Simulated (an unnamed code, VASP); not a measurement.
## CoS2 (1T CoS2 monolayer): VASP beside the unnamed code

Aim: how closely do two programs agree when they are given the same cell, functional and k mesh? The structure shown is the end of the unnamed-code relaxation below.

Main program and level: unnamed code; plane waves, with VASP 6.6.1 beside it; PBE, DFT+U.

**1. Set-up**

The cell holds 3 atoms: 1 Co and 2 S. Its edges and angles: a = 3.163 Å, b = 3.163 Å, c = 15.670 Å, α = 90.0°, β = 90.0°, γ = 120.0°. As first built, before any earlier steps moved the atoms or strained the cell (in the runner's words): own sheet built from covalent radii; start for a relaxation. Vacuum lies along c.

**2. The unnamed code: relaxation, PBE, DFT+U**

The unnamed code runs on its default PAW (the set named soft_2) files.

This run makes the geometry at which the two programs are then compared.

input.yaml

```yaml
crystal:
  lattice:
    - [3.1930366083, 0.0, 0.0]
    - [-1.5965183041, 2.765250818, 0.0]
    - [0.0, 0.0, 15.67]
  atoms:
    - { symbol: Co, position: [0.0, 0.0, 0.5], spin: 3.0 }
    - { symbol: S, position: [0.3333333333, 0.6666666667, 0.5820399403] }
    - { symbol: S, position: [0.6666666667, 0.3333333333, 0.4179600597] }
magnetization:
  spin_polarized: true
kpoints:
  mp_grid: { grid: [9, 9, 1] }
scf:
  occupations: { method: fermi_dirac, width: 0.05 }
  max_iter: 100
hamiltonian:
  xc: pbe
  hubbard: { sites: [{ species: Co, l: d, u_eff: 3.5 }] }
relax:
  adjacent_minimum: "off"
  f_tol: 0.01
  max_steps: 60
  cell: { fix: [c, alpha, beta] }
```

Command:

```bash
$ dft run input.yaml --threads 4 --pin off --max-ram 10240MiB --backend cpu --events-out ev --progress --plain --runs-dir out
```

Numbers of over 12 decimals in the logs are rounded to 6 here.

The log of the run:

```text
Co: projections on atomic orbitals take those of the free atom [Ne] 3s2 3p6 3d7 4s2, of charge +0.00 (hamiltonian.pseudopotentials.projection_atoms); the dataset's partial waves leave at most 1.4e-6 of an orbital's norm unspanned inside its sphere
S: projections on atomic orbitals take those of the free atom [Ne] 3s2 3p4, of charge +0.00 (hamiltonian.pseudopotentials.projection_atoms); the dataset's partial waves leave at most 1.6e-7 of an orbital's norm unspanned inside its sphere
Engine: dft, aarch64-unknown-linux-gnu
Pseudopotentials: kind: paw
Pseudopotential: Co, paw, valence charge 17, recommended cutoff 420 eV (normal), Co.paw
Pseudopotential: S, paw, valence charge 6, recommended cutoff 420 eV (normal), S.paw
Functional definition: PBE
  parameter kappa = 0.804
  parameter beta = 0.066725
  exchange = pbe_x(kappa = kappa, mu = beta*pi^2/3)
  correlation = pbe_c(beta = beta)
Crystal: 3 atoms, lattice volume = 138.359 Å³
Basis set: ecut = 420 eV, 2741 PW (Γ), exchange–correlation on 48×48×216 points (8 copies of the dense FFT grid, shifted against one another)
Bands: 20, of which v1, the nominal top of the filled ones, is band 15 counted from 1 (14 counted from 0)
Symmetry: 12 space group operations
Space group: P-3m1 (ITA 164), of the structure as read, at distance tolerance 5.2e-5 Å
Magnetic group: BNS 164.85 (UNI 1315), of the structure as read, at distance tolerance 5.2e-5 Å
k-points: 12 of 81
Non-local potential: Co, projectors of the file, l = 0: 3, l = 1: 2, l = 2: 3, l = 3: 1
Non-local potential: S, projectors of the file, l = 0: 2, l = 1: 2, l = 2: 2
PAW form: soft (Blöchl's): semilocal exchange-correlation on the pseudo side does not see the compensation charge
PAW one-centre angular grid: Co, 590 points (default); XC on 64 Gauss nodes
PAW one-centre angular grid: S, 110 points (default); XC on 64 Gauss nodes
Initial density: superposition of atomic densities (neutral atoms: chi_scale 0, normalization atom)
Starting moments: Σ|m| = 3 μB on 1 of 3 sites
Initial wavefunctions: pseudopotential atomic-orbital guess
Functional: x = pbe(κ = 0.804, μ = 0.219515), c = pbe(β = 0.066725)
SCF iter   1: F=—  HF=-6927.341108 eV  |F-HF|=—  |Δ(HF+E_count)|=         —  Δρ=5.93e-2 (↑2.97e-2 ↓5.93e-2)  dr2=2.78e0  dr2_m=2.39e0  M=1.440 μB ∫|m|=1.874 μB  β_m=0.30  ethr=3.10e-3  ⟨swp⟩=10.1  Hψ=3235  notcnv=0
preconditioner: auto → none  [metal: Δε(μ)=0.029 eV  Ē_g=10.086 eV  σ=0.050 eV  W_gap=0.14  n_scr=10 (ndim 8)  ℏωp=14.5 eV  f_vac=0.611  D(μ)=2.70/eV (n_scr^D=8)  sad-step TF]
SCF iter   2: F=—  HF=-6927.626030 eV  |F-HF|=—  |Δ(HF+E_count)|=   2.85e-1  Δρ=3.75e-2 (↑3.75e-2 ↓1.44e-2)  dr2=9.27e-1  dr2_m=6.71e-1  M=1.714 μB ∫|m|=2.040 μB  β_m=0.30  ethr=3.10e-3  ⟨swp⟩=2.4  Hψ=938  notcnv=0  defer=13
SCF iter   3: F=—  HF=-6927.647374 eV  |F-HF|=—  |Δ(HF+E_count)|=   2.13e-2  Δρ=3.84e-2 (↑2.72e-2 ↓3.84e-2)  dr2=4.64e-1  dr2_m=1.30e0  M=1.199 μB ∫|m|=1.737 μB  β_m=0.30  ethr=3.10e-3  ⟨swp⟩=2.5  Hψ=839  notcnv=0  defer=13
SCF iter   4: F=—  HF=-6927.816056 eV  |F-HF|=—  |Δ(HF+E_count)|=   1.69e-1  Δρ=2.83e-2 (↑2.83e-2 ↓2.59e-2)  dr2=3.26e-2  dr2_m=9.08e-1  M=1.074 μB ∫|m|=1.675 μB  β_m=0.30  ethr=1.60e-3  ⟨swp⟩=2.5  Hψ=738  notcnv=0  defer=13
SCF iter   5: F=—  HF=-6927.986645 eV  |F-HF|=—  |Δ(HF+E_count)|=   1.71e-1  Δρ=3.05e-2 (↑2.52e-2 ↓3.05e-2)  dr2=4.86e-2  dr2_m=9.79e-1  M=0.820 μB ∫|m|=1.509 μB  β_m=0.30  ethr=1.13e-4  ⟨swp⟩=2.6  Hψ=987  notcnv=0  defer=13
SCF iter   6: F=—  HF=-6928.139838 eV  |F-HF|=—  |Δ(HF+E_count)|=   1.53e-1  Δρ=2.45e-2 (↑2.45e-2 ↓2.09e-2)  dr2=2.37e-2  dr2_m=6.51e-1  M=0.796 μB ∫|m|=1.405 μB  β_m=0.30  ethr=1.13e-4  ⟨swp⟩=2.5  Hψ=796  notcnv=0  defer=13
SCF iter   7: F=—  HF=-6928.246366 eV  |F-HF|=—  |Δ(HF+E_count)|=   1.07e-1  Δρ=2.49e-2 (↑1.90e-2 ↓2.49e-2)  dr2=4.79e-2  dr2_m=6.11e-1  M=0.651 μB ∫|m|=1.267 μB  β_m=0.30  ethr=8.19e-5  ⟨swp⟩=2.1  Hψ=771  notcnv=0  defer=14
SCF iter   8: F=—  HF=-6928.331893 eV  |F-HF|=—  |Δ(HF+E_count)|=   8.55e-2  Δρ=2.20e-2 (↑1.78e-2 ↓2.20e-2)  dr2=2.74e-2  dr2_m=5.01e-1  M=0.547 μB ∫|m|=1.169 μB  β_m=0.30  ethr=8.19e-5  ⟨swp⟩=2.1  Hψ=720  notcnv=0  defer=14
SCF iter   9: F=—  HF=-6928.418419 eV  |F-HF|=—  |Δ(HF+E_count)|=   8.65e-2  Δρ=2.57e-2 (↑1.37e-2 ↓2.57e-2)  dr2=2.14e-1  dr2_m=4.80e-1  M=0.408 μB ∫|m|=1.051 μB  β_m=0.30  ethr=8.19e-5  ⟨swp⟩=2.0  Hψ=643  notcnv=0  defer=14
SCF iter  10: F=—  HF=-6928.473235 eV  |F-HF|=—  |Δ(HF+E_count)|=   5.48e-2  Δρ=2.23e-2 (↑1.15e-2 ↓2.23e-2)  dr2=1.72e-1  dr2_m=3.53e-1  M=0.364 μB ∫|m|=0.959 μB  β_m=0.30  ethr=8.19e-5  ⟨swp⟩=1.9  Hψ=668  notcnv=0  defer=14
[...]
SCF iter  12: F=-6928.646668 eV  HF=-6928.646668 eV  |F-HF|=6.37e-10  |Δ(HF+E_count)|=  3.64e-12  Δρ=5.05e-7 (↑2.65e-7 ↓5.05e-7)  dr2=8.55e-10  dr2_m=8.75e-11  M=-0.000 μB ∫|m|=0.000 μB  β_m=0.92  ethr=1.66e-12  ⟨swp⟩=1.0  Hψ=1470  notcnv=0
SCF iter  13: F=-6928.646668 eV  HF=-6928.646668 eV  |F-HF|=2.14e-10  |Δ(HF+E_count)|=  3.20e-10  Δρ=2.45e-7 (↑1.71e-7 ↓2.45e-7)  dr2=2.55e-10  dr2_m=1.83e-11  M=-0.000 μB ∫|m|=0.000 μB  ethr=1.66e-12  ⟨swp⟩=1.0  Hψ=1263  notcnv=0
the starting moments were not kept: the SCF closed with an absolute magnetisation of 3.2e-5 μB, where they sum to 3 μB in size (1 site). That is at most 0.1 of that sum. Measured as dr2_m measures the in/out step, that magnetisation stands 3.5e-10 eV from none, at or under the dr2_threshold of 1.7e-7 eV: it is no larger than a step whose dr2_m would equal this threshold.
SCF 3 converged in 13 iterations: F = -6928.646668 eV  dr2 = 2.55e-10
relax step   3: F+E_penalty+E_count = -6928.64666816 eV  Δ(F+E_penalty+E_count) = -7.945e-4 eV  max|allowed force component| = 3.502e-4 eV/Å  Δτ_max = 0.0112 Å  P = +0.009 GPa  Ω = 135.808 Å³  energy of the carried Pulay correction = +2.372e-4 eV  fix = [c, alpha, beta]  reactions: c -0.000 GPa  (13 SCF iters, dr2 threshold 1.69e-7 eV, accepted)
Initial wavefunctions: pseudopotential atomic-orbital guess (no wavefunctions were taken with the density)
iter 1 solved again at ethr=6.03e-7 eV; its pass at ethr=3.10e-3 eV (dr2=1.75e-4 eV) is discarded
SCF iter   1: F=—  HF=-6928.646478 eV  |F-HF|=—  |Δ(HF+E_count)|=         —  Δρ=1.74e-5 (↑1.74e-5 ↓1.74e-5)  dr2=2.28e-7  dr2_m=1.91e-11  M=-0.000 μB ∫|m|=0.000 μB  β_m=0.30  ethr=6.03e-7  ⟨swp⟩=3.2  Hψ=4584  notcnv=0
eigensolver tolerance schedule: the retry pair's looser diagonalisation over-reported the residual by 766.88 of it (diagonalisation noise at 0.18 of the residual, at the tolerance the schedule requests for it); recorded, not acted on — ethr = c·dr2/N_el stays at c = 1.0e-1
preconditioner: auto → none  [metal: Δε(μ)=0.120 eV  Ē_g=9.475 eV  σ=0.050 eV  W_gap=0.45  n_scr=10 (ndim 8)  ℏωp=14.6 eV  f_vac=0.615  D(μ)=1.92/eV (n_scr^D=6)]
SCF iter   2: F=—  HF=-6928.646472 eV  |F-HF|=—  |Δ(HF+E_count)|=   6.01e-6  Δρ=1.13e-5 (↑1.13e-5 ↓1.13e-5)  dr2=8.96e-8  dr2_m=1.66e-11  M=-0.000 μB ∫|m|=0.000 μB  β_m=0.57  ethr=7.86e-10  ⟨swp⟩=3.2  Hψ=1020  notcnv=0
SCF iter   3: F=—  HF=-6928.646472 eV  |F-HF|=—  |Δ(HF+E_count)|=   1.41e-7  Δρ=1.82e-5 (↑1.80e-5 ↓1.82e-5)  dr2=1.71e-6  dr2_m=1.19e-11  M=-0.000 μB ∫|m|=0.000 μB  β_m=0.35  ethr=3.09e-10  ⟨swp⟩=2.0  Hψ=828  notcnv=0  recentre
SCF iter   4: F=—  HF=-6928.646472 eV  |F-HF|=—  |Δ(HF+E_count)|=   1.44e-7  Δρ=1.56e-6 (↑1.56e-6 ↓1.42e-6)  dr2=7.59e-9  dr2_m=1.21e-11  M=-0.000 μB ∫|m|=0.000 μB  β_m=0.29  ethr=3.09e-10  ⟨swp⟩=2.8  Hψ=920  notcnv=0
SCF iter   5: F=—  HF=-6928.646472 eV  |F-HF|=—  |Δ(HF+E_count)|=   1.59e-9  Δρ=3.62e-7 (↑2.52e-7 ↓3.62e-7)  dr2=1.20e-9  dr2_m=1.17e-11  M=-0.000 μB ∫|m|=0.000 μB  β_m=0.51  ethr=2.62e-11  ⟨swp⟩=2.1  Hψ=663  notcnv=0
SCF iter   6: F=—  HF=-6928.646472 eV  |F-HF|=—  |Δ(HF+E_count)|=  1.44e-10  Δρ=2.27e-7 (↑9.20e-8 ↓2.27e-7)  dr2=1.22e-10  dr2_m=9.18e-12  M=-0.000 μB ∫|m|=0.000 μB  β_m=0.76  ethr=4.15e-12  ⟨swp⟩=2.2  Hψ=659  notcnv=0
SCF iter   7: F=-6928.646472 eV  HF=-6928.646472 eV  |F-HF|=9.09e-13  |Δ(HF+E_count)|=  1.82e-11  Δρ=8.93e-8 (↑5.41e-8 ↓8.93e-8)  dr2=2.06e-12  dr2_m=6.03e-12  M=-0.000 μB ∫|m|=0.000 μB  ethr=1.00e-12  ⟨swp⟩=6.8  Hψ=2218  notcnv=0
the starting moments were not kept: the SCF closed with an absolute magnetisation of 1.2e-5 μB, where they sum to 3 μB in size (1 site). That is at most 0.1 of that sum.
SCF 4 converged in 7 iterations: F = -6928.646472 eV  dr2 = 2.06e-12
relax step   4: F+E_penalty+E_count = -6928.64647179 eV  Δ(F+E_penalty+E_count) = +1.964e-4 eV  max|allowed force component| = 3.303e-4 eV/Å  Δτ_max = 0.0000 Å  P = +0.007 GPa  Ω = 135.808 Å³  fix = [c, alpha, beta]  reactions: c -0.001 GPa  stress off target by 1.13e-2 GPa on what of the cell is left free  SCF on the basis re-selected at this cell (its energy is not comparable with the rows above)  (7 SCF iters)
basis re-selected at this cell: Δ(F+E_penalty+E_count) = +1.964e-4 eV, ΔP = -0.002 GPa vs the last step (what re-selecting the basis moved, of the pressure what is left beyond the Pulay correction that the steps carried, after the strain that the cell walked since its last selection, with what the two solves' SCF thresholds leave and, on support functions, any second-order correction that the steps lacked; it is no m [...]
SCF converged after 7 iterations
Magnetization: -0.0000 μB (14.5000 up, 14.5000 down)
Absolute magnetization: 0.0000 μB (∫|ρ↑−ρ↓|, with the PAW one-centre terms)
Spin contamination: 0.0000 ħ² per cell (⟨S²⟩ above its minimum at these occupations)
Per-site moments (μB) at R_I (Å): [(5.12109570899984e-6, 0.928429), (-2.30273670024369e-6, 0.928429), (-2.3027367002885724e-6, 0.928429)]
Free energy (F): -6928.646472 eV
Harris-Foulkes:  -6928.646472 eV  (|F-HF|=9.09e-13)
Internal energy: -6928.630731 eV  (E = F + TS)
E sigma→0 (E₀):  -6928.638601 eV
Entropy (-TS):   -0.015741 eV (-5.247 meV/atom)
Fermi energy:    -1.042571 eV
--- Per-component energies (eV) ---
  E_band       = -653.575114
  E_kinetic    = 666.925308
  E_local      = -18119.211057  (includes V_loc(G=0)·N_el)
  E_nonlocal   = 513.734343
  E_hartree    = 8586.425289
  E_xc         = -352.280756
  E_vxc        = -378.886419  (∫ρ·V_xc dr)
  E_hubbard    = 2.224951  (on-site DFT+U / exact-exchange correction)
  E_vhub       = -9.222294  (the Hubbard potential's part of the band-sum identity)
  E_paw        = -2716.520527  (= ΣΔE_a)
  E_vpaw       = -499.765579  (= ΣTr[D̂ρ^β])
  E_aug_tail   = 0.000094  (compensation charges beyond the density's cutoff)
  E_ewald      = 4490.071624
  E_smearing   = -0.015741  (= −TS)
  E_closure    = 0.000000  (closes the sum)
  Σ components = -6928.646472   (vs F -6928.646472, Δ=0.00e0)
--- Forces (eV/Å), atoms counted from 1 ---
  atom   1  Co     0.00000000     0.00000000     0.00000000
  atom   2  S      0.00000000     0.00000000    -0.00033025
  atom   3  S     -0.00000000    -0.00000000     0.00033025
  max |Σ_I F_I| component: 6.94e-18 eV/Å
--- Stress (GPa, compression-positive) ---
        0.011266      -0.000000      -0.000000
       -0.000000       0.011266      -0.000000
       -0.000000      -0.000000      -0.000774
  P = ⅓ Tr σ = 0.0073 GPa (0.073 kbar)
Occupation matrices written to <dir>
--- Relaxed structure (3 steps of the walk, 3 accepted, 1 SCFs on fresh bases) ---
  F+E_penalty+E_count = -6928.64647179 eV   max|allowed force component| = 3.303e-4 eV/Å   (the final SCF, on the basis selected at the relaxed cell)
  cell:  # Å, volume = 135.8082 Å³
    - [3.163467, -2.8600178592508183e-11, 0]
    - [-1.581733, 2.739642, 0]
    - [0, 0, 15.67]
  atoms:
    - { symbol: Co, position: [0, 0, 0.500000] }
    - { symbol: S, position: [0.333333, 0.666667, 0.583937] }
    - { symbol: S, position: [0.666667, 0.333333, 0.416063] }
```

Elapsed: 9.8 s, on 4 threads of Arm Neoverse V1, shared host; peak memory 0.47 GiB.

[end of part 1 of 2]

[Lines on the potential files, build, host, timing and source positions are cut from VASP's logs without a mark.]

[Logs are printed without paths, hosts, clocks, repeated set-up lines and the standing remarks that a program may print on its own settings, such as how far it seeks lower states.]

[Hosts, paths, dates, database ids (printed as entryN), source tags and the programs' standing remarks are cut or masked in the printed files.]

[VASP runs that did not converge can be left out without a line of their own.]
